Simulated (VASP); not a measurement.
# A slab model of Cu(100)-(3x1)-Si surface alloy, part 2 of 3

How does Cu(100)-(3x1)-Si surface alloy behave as a surface?

VASP 6.6.1; PBE with D3(BJ), spin-polarised, with small moments to start from; plane waves and PAW (Cu, Si).

So far. Step 2 (Surface relaxation): The run ended after 12 ionic steps, 0.194 eV below its first step, once the forces on the free atoms met EDIFFG = -0.03.

## Step 3: Vacuum level and density of states

A static run writes the electrostatic potential without exchange and correlation (LVHAR), which is flat in the vacuum and gives the level to count from. The dipole correction cancels the field that unlike faces would set up across the vacuum.

INCAR

```
SYSTEM = Cu11Si
PREC = Normal
ENCUT = 300
EDIFF = 1E-06
NELM = 120
ISMEAR = -1
SIGMA = 0.1
LREAL = .FALSE.
ALGO = Fast
GGA = PE
IVDW = 12
NBANDS = 99
ISPIN = 2
MAGMOM = 0.6 0.6 0.6 0.6 0.6 0.6 0.6 0.6 0.6 0.6 0.6 0.6
LMAXMIX = 4
LORBIT = 11
LWAVE = .TRUE.
LCHARG = .TRUE.
IDIPOL = 3
LDIPOL = .TRUE.
DIPOL = 0.5 0.5 0.494
LVHAR = .TRUE.
LVACPOTAV = .TRUE.
LELF = .TRUE.
NEDOS = 1500
```

POSCAR

```
Cu11Si
1.0
    7.6579664403      0.0000000000      0.0000000000
    0.0000000000      2.5526554801      0.0000000000
    0.0000000000      0.0000000000     22.7150000000
Cu Si
11 1
Direct
    0.1666666700      0.5000000000      0.3780210127
    0.4993986262      0.5000000000      0.3773734284
    0.8339347038      0.5000000000      0.3773734284
    0.9996160803      0.0000000000      0.4548443423
    0.3337172497      0.0000000000      0.4548443423
    0.6666666700      0.0000000000      0.4539904752
    0.1666666700      0.5000000000      0.5345128920
    0.5014870201      0.5000000000      0.5335794779
    0.8318463099      0.5000000000      0.5335794779
    0.9975275800      0.0000000000      0.6118366714
    0.3358057500      0.0000000000      0.6118366714
    0.6666666700      0.0000000000      0.6121721209
```

KPOINTS

```
Automatic mesh
0
Gamma
4 11 1
0 0 0
```

The projector-augmented-wave data sets are Cu and Si (PBE family, release 64).

The run is started by

```bash
> mpirun -np 4 vasp_std
```

The log of the run:

```text
[banner, memory and clock lines left out]
running    4 mpi-ranks, on    1 nodes
 distrk:  each k-point on    4 cores,    1 groups
 distr:  one band on    1 cores,    4 groups

 POSCAR found type information on POSCAR CuSi
 POSCAR found :  2 types and      12 ions
 LDA part: xc-table for (Slater+PW92), standard interpolation
|                                                                             |
|           W    W    AA    RRRRR   N    N  II  N    N   GGGG   !!!           |
|           W    W   A  A   R    R  NN   N  II  NN   N  G    G  !!!           |
|           W    W  A    A  R    R  N N  N  II  N N  N  G       !!!           |
|           W WW W  AAAAAA  RRRRR   N  N N  II  N  N N  G  GGG   !            |
|           WW  WW  A    A  R   R   N   NN  II  N   NN  G    G                |
|           W    W  A    A  R    R  N    N  II  N    N   GGGG   !!!           |
|                                                                             |
|     The number of bands has been changed from the values supplied in        |
|     The orbitals not found in the WAVECAR file will be initialized with     |
|     random numbers, which is usually adequate. For correlated               |
|     calculations, however, you should redo the groundstate calculation.     |
|     I found NBANDS = 99. Now, NBANDS = 100.                                 |
|                                                                             |

 POSCAR, INCAR and KPOINTS ok, starting setup
 FFT: planning ... GRIDC
 FFT: planning ... GRID_SOFT
 FFT: planning ... GRID
 WAVECAR not read
 entering main loop
       N       E                     dE             d eps       ncg     rms          rms(c)
DAV:   1     0.964695851367E+03    0.96470E+03   -0.36749E+04  7280   0.961E+02
DAV:   2     0.542655943224E+02   -0.91043E+03   -0.85130E+03  7240   0.273E+02
DAV:   3    -0.479116723704E+02   -0.10218E+03   -0.93358E+02  7784   0.127E+02
DAV:   4    -0.522260316214E+02   -0.43144E+01   -0.42738E+01  8580   0.348E+01
DAV:   5    -0.523482715254E+02   -0.12224E+00   -0.12216E+00 10072   0.455E+00    0.279E+01
RMM:   6    -0.482957273163E+02    0.40525E+01   -0.93078E+01  8545   0.666E+01    0.176E+01
RMM:   7    -0.411553974995E+02    0.71403E+01   -0.21435E+01  8430   0.343E+01    0.658E+00
RMM:   8    -0.399158957292E+02    0.12395E+01   -0.15410E+00  8583   0.709E+00    0.594E+00
RMM:   9    -0.384416512152E+02    0.14742E+01   -0.10446E+00  8651   0.548E+00    0.338E+00
RMM:  10    -0.381900545785E+02    0.25160E+00   -0.61761E-01  8797   0.341E+00    0.298E+00
RMM:  11    -0.381367904065E+02    0.53264E-01   -0.31116E-01  8708   0.318E+00    0.233E+00
RMM:  12    -0.385221774304E+02   -0.38539E+00   -0.17847E-01  8929   0.213E+00    0.167E+00
RMM:  13    -0.400138821388E+02   -0.14917E+01   -0.66496E-01  9690   0.267E+00    0.125E+00
RMM:  14    -0.413591964658E+02   -0.13453E+01   -0.65894E-01  9826   0.205E+00    0.815E-01
RMM:  15    -0.420944944607E+02   -0.73530E+00   -0.33399E-01  9640   0.144E+00    0.571E-01
RMM:  16    -0.426221472555E+02   -0.52765E+00   -0.18957E-01  9602   0.109E+00    0.372E-01
RMM:  17    -0.428200069391E+02   -0.19786E+00   -0.70545E-02  9408   0.759E-01    0.295E-01
RMM:  18    -0.429425065726E+02   -0.12250E+00   -0.16133E-02  9207   0.579E-01    0.236E-01
RMM:  19    -0.430067415435E+02   -0.64235E-01   -0.86329E-03  9331   0.321E-01    0.163E-01
RMM:  20    -0.430444923815E+02   -0.37751E-01   -0.50798E-03  9317   0.249E-01    0.139E-01
RMM:  21    -0.430892676396E+02   -0.44775E-01   -0.19681E-03  9196   0.222E-01    0.636E-02
RMM:  22    -0.431133125714E+02   -0.24045E-01   -0.15307E-03  9406   0.110E-01    0.460E-02
RMM:  23    -0.431202114023E+02   -0.68988E-02   -0.40952E-04  9266   0.914E-02    0.392E-02
RMM:  24    -0.431241482607E+02   -0.39369E-02   -0.19013E-04  9347   0.548E-02    0.293E-02
RMM:  25    -0.431286083068E+02   -0.44600E-02   -0.19650E-04  9497   0.422E-02    0.145E-02
RMM:  26    -0.431307534810E+02   -0.21452E-02   -0.83903E-05  9480   0.258E-02    0.969E-03
RMM:  27    -0.431314749180E+02   -0.72144E-03   -0.21266E-05  9216   0.172E-02    0.636E-03
RMM:  28    -0.431318507950E+02   -0.37588E-03   -0.74851E-06  8419   0.125E-02    0.486E-03
RMM:  29    -0.431321243753E+02   -0.27358E-03   -0.42575E-06  7908   0.101E-02    0.294E-03
RMM:  30    -0.431323665582E+02   -0.24218E-03   -0.34408E-06  7854   0.861E-03    0.176E-03
RMM:  31    -0.431324610119E+02   -0.94454E-04   -0.19443E-06  7464   0.688E-03    0.124E-03
RMM:  32    -0.431325088678E+02   -0.47856E-04   -0.14584E-06  7318   0.603E-03    0.821E-04
RMM:  33    -0.431325212800E+02   -0.12412E-04   -0.65014E-07  6884   0.468E-03    0.640E-04
RMM:  34    -0.431325246451E+02   -0.33651E-05   -0.31507E-07  6661   0.340E-03    0.466E-04
RMM:  35    -0.431325261416E+02   -0.14965E-05   -0.16521E-07  6606   0.256E-03    0.345E-04
RMM:  36    -0.431325267765E+02   -0.63491E-06   -0.79754E-08  6492   0.186E-03
|                                                                             |
|           W    W    AA    RRRRR   N    N  II  N    N   GGGG   !!!           |
|           W    W   A  A   R    R  NN   N  II  NN   N  G    G  !!!           |
|           W    W  A    A  R    R  N N  N  II  N N  N  G       !!!           |
|           W WW W  AAAAAA  RRRRR   N  N N  II  N  N N  G  GGG   !            |
|           WW  WW  A    A  R   R   N   NN  II  N   NN  G    G                |
|           W    W  A    A  R    R  N    N  II  N    N   GGGG   !!!           |
|                                                                             |
|     Did not find any points to average over, which means that no vacuum     |
|     field-free region was found. Please increase the size of  your cell     |
|     in the dimension of the dipole correction to obtain accurate            |
|     workfunction values.                                                    |
|                                                                             |

   1 F= -.48006546E+02 E0= -.47929426E+02  d E =-.154241E+00  mag=    -0.0000
 writing wavefunctions
```

It took 6.2 min on 4 MPI ranks of AMD EPYC 7R43, shared host; peak memory 0.89 GiB.

Parts of OUTCAR (step 3):

```text
 Found     18 irreducible k-points:

   k-points           NKPTS =     18   k-points in BZ     NKDIM =     18   number of bands    NBANDS=    100

   NELECT =     125.0000    total number of electrons

 dipolmoment           0.000000      0.000000      0.014117 electrons x Angstroem

 E-fermi :  -0.4916

 spin component 1
 k-point     1 :       0.0000    0.0000    0.0000
  band No.  band energies     occupation
    ...
     61      -2.0243      1.00000
     62      -2.0192      1.00000
     63      -1.9760      1.00000
     64      -1.2951      0.99968
     65      -1.0891      0.99746
     66       0.0802      0.00327
     67       1.1720      0.00000
     68       1.2810      0.00000
     69       2.0511      0.00000
     70       2.4147      0.00000
    ...

 k-point     2 :       0.2500    0.0000    0.0000
  band No.  band energies     occupation
    ...
     61      -1.9843      1.00000
     62      -1.9655      1.00000
     63      -1.7774      1.00000
     64      -1.4515      0.99993
     65      -0.7874      0.95065
     66       0.0815      0.00323
     67       0.3299      0.00027
     68       0.7492      0.00000
     69       1.4963      0.00000
     70       2.4632      0.00000
    ...

 k-point     3 :       0.5000    0.0000    0.0000
  band No.  band energies     occupation
    ...
     62      -1.7359      1.00000
     63      -1.6756      0.99999
     64      -1.1529      0.99866
     65      -0.8591      0.97526
     66      -0.5474      0.63590
     67      -0.2558      0.08642
     68       1.1077      0.00000
     69       1.2724      0.00000
     70       1.6887      0.00000
     71       2.8066      0.00000
    ...

 k-point     4 :       0.0000    0.0909    0.0000
  band No.  band energies     occupation
    ...
     61      -2.0151      1.00000
     62      -1.9938      1.00000
     63      -1.7398      1.00000
     64      -1.0006      0.99388
     65      -0.7808      0.94745
     66       0.4195      0.00011
     67       1.4461      0.00000
     68       1.5359      0.00000
     69       2.2474      0.00000
     70       2.5627      0.00000
    ...

 Edisp (eV)   -4.87402

  Total      -9.02732    -6.72663    -2.50169     0.00000     0.00000     0.00000
  in kB     -32.57250   -24.27111    -9.02663     0.00000     0.00000     0.00000
  external pressure =      -21.96 kB  Pullay stress =        0.00 kB

 POSITION                                       TOTAL-FORCE (eV/Angst)
 -----------------------------------------------------------------------------------
      1.27633      1.27633      8.58675         0.000000      0.000000     -0.026279
      3.82438      1.27633      8.57204        -0.001053      0.000000      0.013816
      6.38624      1.27633      8.57204         0.001053      0.000000      0.013816
      7.65503      0.00000     10.33179         0.001890      0.000000      0.009835
      2.55560      0.00000     10.33179        -0.001890      0.000000      0.009835
      5.10531      0.00000     10.31239         0.000000      0.000000      0.005018
      1.27633      1.27633     12.14146         0.000000      0.000000      0.013344
      3.84037      1.27633     12.12026        -0.006908      0.000000     -0.011434
      6.37025      1.27633     12.12026         0.006908      0.000000     -0.011434
      7.63903      0.00000     13.89787        -0.010567      0.000000      0.002405
      2.57159      0.00000     13.89787         0.010567      0.000000      0.002405
      5.10531      0.00000     13.90549         0.000000      0.000000     -0.021327
 -----------------------------------------------------------------------------------
    total drift:                               -0.000720      0.000000      0.018667

  FREE ENERGIE OF THE ION-ELECTRON SYSTEM (eV)
  ---------------------------------------------------
  free  energy   TOTEN  =       -48.0065462919 eV

  energy  without entropy=      -47.8523048015  energy(sigma->0) =      -47.92942555

 vacuum level on the upper side and lower side of the slab         4.138         4.006

 total charge
# of ion       s       p       d       tot
------------------------------------------
    1        0.448   0.270   9.213   9.931
    2        0.448   0.271   9.209   9.928
    3        0.448   0.271   9.209   9.928
    4        0.450   0.394   9.177  10.021
    5        0.450   0.394   9.177  10.021
    6        0.450   0.394   9.183  10.026
    7        0.442   0.392   9.175  10.010
    8        0.451   0.425   9.172  10.049
    9        0.451   0.425   9.172  10.049
   10        0.439   0.285   9.206   9.930
   11        0.439   0.285   9.206   9.930
   12        0.817   0.765   0.000   1.582
--------------------------------------------------
tot          5.734   4.571 101.098 111.403

 magnetization (x)
# of ion       s       p       d       tot
------------------------------------------
    1       -0.000  -0.000   0.000   0.000
    2       -0.000  -0.000   0.000   0.000
    3       -0.000  -0.000   0.000   0.000
    4       -0.000   0.000   0.000   0.000
    5       -0.000   0.000   0.000   0.000
    6        0.000   0.000  -0.000   0.000
    7        0.000   0.000   0.000   0.000
    8        0.000   0.000  -0.000   0.000
    9        0.000   0.000  -0.000   0.000
   10       -0.000   0.000   0.000  -0.000
   11       -0.000   0.000   0.000  -0.000
   12        0.000   0.000   0.000   0.000
--------------------------------------------------
tot          0.000   0.000   0.000   0.000

[... 7 parts as in an earlier step ...]

[... 9 further parts left out ...]
```

With spin, VASP writes an ELF for each channel.

This step gave:

- electronic cycles: 36
- Fermi energy: -0.4916 eV
- DOS at the Fermi level: 4.966 states/eV/cell
- dipole moment: 0, 0, 0.01412 e·Å
- vacuum levels: 4.146, 4.016 eV
- work functions of the upper and lower face: 4.638, 4.508 eV

The density of states has structure finer than the step of the table below, so its rows give means over 1 eV, whole bins alone (the curve runs from -11.8 to 7.90 eV). Peaks (eV: height): total -1.9: 47.6; Cu s -6.7: 0.980, -4.7: 1.29, 3.7: 0.817, 6.2: 0.735; Cu p 0.8: 0.977, 2.1: 1.01, 3.7: 1.00, 6.1: 1.10; Cu d -1.8: 45.0.

Means over bins of 0.069 eV. Table of density of states by energy, zero at the Fermi level; means over each step; values in states/eV/cell:

| energy (eV) | total | Cu s | Cu p | Cu d |
| --- | --- | --- | --- | --- |
| -11 | 0.242 | 0.0417 | 0.00861 | 0.00306 |
| -10 | 0.664 | 0.107 | 0.0277 | 0.0118 |
| -9 | 0.413 | 0.0711 | 0.0218 | 0.0145 |
| -8 | 1.27 | 0.474 | 0.0790 | 0.0446 |
| -7 | 1.66 | 0.606 | 0.147 | 0.129 |
| -6 | 2.52 | 0.791 | 0.257 | 0.458 |
| -5 | 8.22 | 1.15 | 0.489 | 4.47 |
| -4 | 21.9 | 0.642 | 0.824 | 17.4 |
| -3 | 34.3 | 0.208 | 0.766 | 30.7 |
| -2 | 43.2 | 0.262 | 0.447 | 40.5 |
| -1 | 8.58 | 0.371 | 0.421 | 6.61 |
| 0 | 3.98 | 0.371 | 0.635 | 1.51 |
| 1 | 3.91 | 0.372 | 0.859 | 1.05 |
| 2 | 3.77 | 0.307 | 0.901 | 0.731 |
| 3 | 3.40 | 0.401 | 0.781 | 0.624 |
| 4 | 4.54 | 0.623 | 0.872 | 0.707 |
| 5 | 5.64 | 0.488 | 0.802 | 0.620 |
| 6 | 6.87 | 0.596 | 0.915 | 0.705 |
| 7 | 6.96 | 0.487 | 0.838 | 0.599 |

The planar average of the electrostatic potential oscillates, so the rows of the table below give means over windows of 1 Å about each position, cut where the curve ends. Its maxima inside the range that stand out by 2 % of the span (Å: eV): 9.5: -2.19, 11.2: -1.64, 13.0: -2.49. Its minima: 8.6: -12.4, 10.3: -12.7, 12.2: -12.8, 13.8: -15.4.

Zero at the Fermi level. Planar average of the electrostatic potential against height; means over each step:

| height (Å) | planar average of the electrostatic potential (eV) |
| --- | --- |
| 0 | 4.51 |
| 1 | 4.51 |
| 2 | 4.51 |
| 3 | 4.51 |
| 4 | 4.51 |
| 5 | 4.50 |
| 6 | 4.44 |
| 7 | 3.68 |
| 8 | -4.95 |
| 9 | -7.88 |
| 10 | -9.04 |
| 11 | -5.62 |
| 12 | -10.5 |
| 13 | -5.69 |
| 14 | -12.4 |
| 15 | 1.20 |
| 16 | 4.39 |
| 17 | 4.62 |
| 18 | 4.64 |
| 19 | 4.64 |
| 20 | 4.64 |
| 21 | 4.64 |
| 22 | 4.63 |

Density of states in the PAW spheres, an atom over height of the layer and energy from the Fermi level.

Values in states/eV, 22 rows by 4 columns, each cell a mean:
```
0.18 0.18 0.16 0.15
0.24 0.24 0.27 0.28
0.25 0.24 0.28 0.26
0.34 0.32 0.32 0.28
1.11 0.64 0.46 0.45
4.31 2.57 1.66 1.58
5.01 3.42 2.84 3.32
4.31 3.05 2.94 3.35
3.18 2.78 2.97 2.68
2.04 3.05 3.56 1.76
1.61 2.45 2.72 1.26
1.11 2.17 2.26 0.87
0.74 2.11 2.19 0.58
0.43 1.15 1.34 0.39
0.22 0.50 0.61 0.21
0.14 0.25 0.38 0.17
0.11 0.18 0.21 0.10
0.07 0.11 0.12 0.09
0.07 0.13 0.17 0.15
0.04 0.08 0.07 0.05
0.04 0.09 0.07 0.04
0.03 0.07 0.08 0.09
```
Columns: height of the layer (Å) from 8.6 to 13.9; rows upwards: energy from the Fermi level (eV) from -7.9 to 0.5.

Valence density in the ca plane at fractional y = 0.000, with atoms of Cu and Si within 0.2 Å of it. It is the smooth field of the valence electrons, not physical close to the nuclei.

Ten steps, logarithmic in the rise over the least value, from '0' (0 e/Å³) to '9' (16 e/Å³), each cell a mean:
```
00011111223798622222479852110000000000000000
00011112222465322222346531110000000000000000
00011122222232222222223221110000000000000000
00111122222222222222222221110000000000000000
00011112222344222222223222111000000000000000
00011111223687422222222222111000000000000000
00011111223899632222220122111000000000000000
00011111223798522222221222111000000000000000
00011112222465322222232222111000000000000000
00111122222232222222222221111000000000000000
00111122222222222222222221110000000000000000
00011112222344322222234421110000000000000000
00011111223687522222368742110000000000000000
00011111223799632122489962110000000000000000
00011111223798622222479852110000000000000000
00011112222465322222245531110000000000000000
00011122222232222222222221110000000000000000
00011122222222222222222211110000000000000000
00011112222344322222234321110000000000000000
00011111223677522222367742110000000000000000
00011111223799632122489962110000000000000000
```
Columns run along c (16.0 Å, from fractional 0.26 to 0.96 of the cell), rows up along a (7.7 Å). Atoms in or near the plane, at fractional coordinates: Cu at (0.45, 0.00), Cu at (0.45, 0.33), Cu at (0.45, 0.67), Cu at (0.61, 0.00), Cu at (0.61, 0.34), Si at (0.61, 0.67).

ELF of up spins in the ca plane at fractional y = 0.000, with atoms of Cu and Si within 0.2 Å of it. It is the smooth field of the valence electrons, not physical close to the nuclei.

Ten even steps from '0' (0.00) to '9' (0.89), each cell a mean:
```
00011223322100122222210011122000000000000000
00011223332211223222221111112000000000000000
10012232233222233223333332210000000000000000
10012232233222233223456665421002000000000000
00012223332211223234678898742000000000000000
00011223322100122235664699863300000000000000
00011222322000022235631389974100000000000000
00011223322100122235653599963500000000000000
00012223332211222234677899752110000000000000
10012232233222233223567877531002000000000000
30012232233222233223333443210000000000000000
00012223332222223223221221110000000000000000
11011223322100122222210011110000000000000000
00001223322000022222200011140000000000000000
00001223322100122222210011121000000000000000
00011223332211223222221111110000000000000000
10011222233222233223322222210000000000000000
20011222233222233223322222210000000000000000
00011223332222223223222222110000000000000000
00001223322100122222210011112000000000000000
00001223322000022222200011140000000000000000
```
Columns run along c (16.0 Å, from fractional 0.26 to 0.96 of the cell), rows up along a (7.7 Å). Atoms in or near the plane, at fractional coordinates: Cu at (0.45, 0.00), Cu at (0.45, 0.33), Cu at (0.45, 0.67), Cu at (0.61, 0.00), Cu at (0.61, 0.34), Si at (0.61, 0.67).

Electrostatic potential energy in the ca plane at fractional y = 0.000, with atoms of Cu and Si within 0.2 Å of it. With pseudopotentials it is smooth inside the atoms' cores, unlike the true potential.

Values in eV, 11 rows by 16 columns, each cell a mean:
```
  4   4   2  -2 -34 -12   1 -15 -33   0   4   4   4   4   4   4
  4   3   0   0  -4   0  -1  -1  -5   2   4   4   4   4   4   4
  4   3   1  -1 -21  -6   0 -10 -23   0   4   4   4   4   4   4
  4   4   3  -5 -42 -17   1 -24 -43  -3   4   4   4   4   4   4
  4   4   2  -1 -23  -6   0 -11 -24   0   4   4   4   4   4   4
  4   3   0   0  -3   0  -1  -1  -4   2   4   4   4   4   4   4
  4   4   2  -2 -32 -11   1 -14 -32   0   4   4   4   4   4   4
  4   4   3  -4 -40 -16   2 -19 -38  -2   4   4   4   4   4   4
  4   3   1   0 -11  -2   0  -3  -9   2   4   4   4   4   4   4
  4   3   1   0  -9  -2   0  -2  -8   2   4   4   4   4   4   4
  4   4   3  -3 -39 -16   2 -18 -37  -1   4   4   4   4   4   4
```
Columns run along c (16.0 Å, from fractional 0.26 to 0.96 of the cell; values clipped at the 3rd and 97th percentile), rows up along a (7.7 Å). Atoms in or near the plane, at fractional coordinates: Cu at (0.45, 0.00), Cu at (0.45, 0.33), Cu at (0.45, 0.67), Cu at (0.61, 0.00), Cu at (0.61, 0.34), Si at (0.61, 0.67).

The map of layer states is cut here 0.5 eV above the Fermi level, so it leaves out the states above that.

The vacuum level lies 4.64 eV above the Fermi level at the upper face; the two faces differ by 0.13 eV, the step that the slab's dipole of 0.014 e·Å makes.

The program found no field-free point at its default tolerance, and its printed vacuum level lies off the flat part of the planar average, by -0.01 eV at the upper face; the levels here are read from the flat part.

On this mesh the fine structure of the density of states is sampling noise, and high empty states may be cut by the number of bands.

(Part 2 of 3 ends here.)

[Lines on the potential files, build, host, timing and source positions are cut from VASP's logs without a mark.]

[Logs are printed without paths, hosts, clocks, repeated set-up lines and the standing remarks that a program may print on its own settings, such as how far it seeks lower states.]

[Hosts, paths, dates, database ids (printed as entryN), source tags and the programs' standing remarks are cut or masked in the printed files.]

[In band tables of VASP the shares of atoms and orbitals are scaled to a sum of 1 inside the atoms' spheres.]

[Runs that stopped without an error message from VASP are left out.]

[VASP counts the dipole in electrons times Å, so a positive number points the physical dipole along −c.]
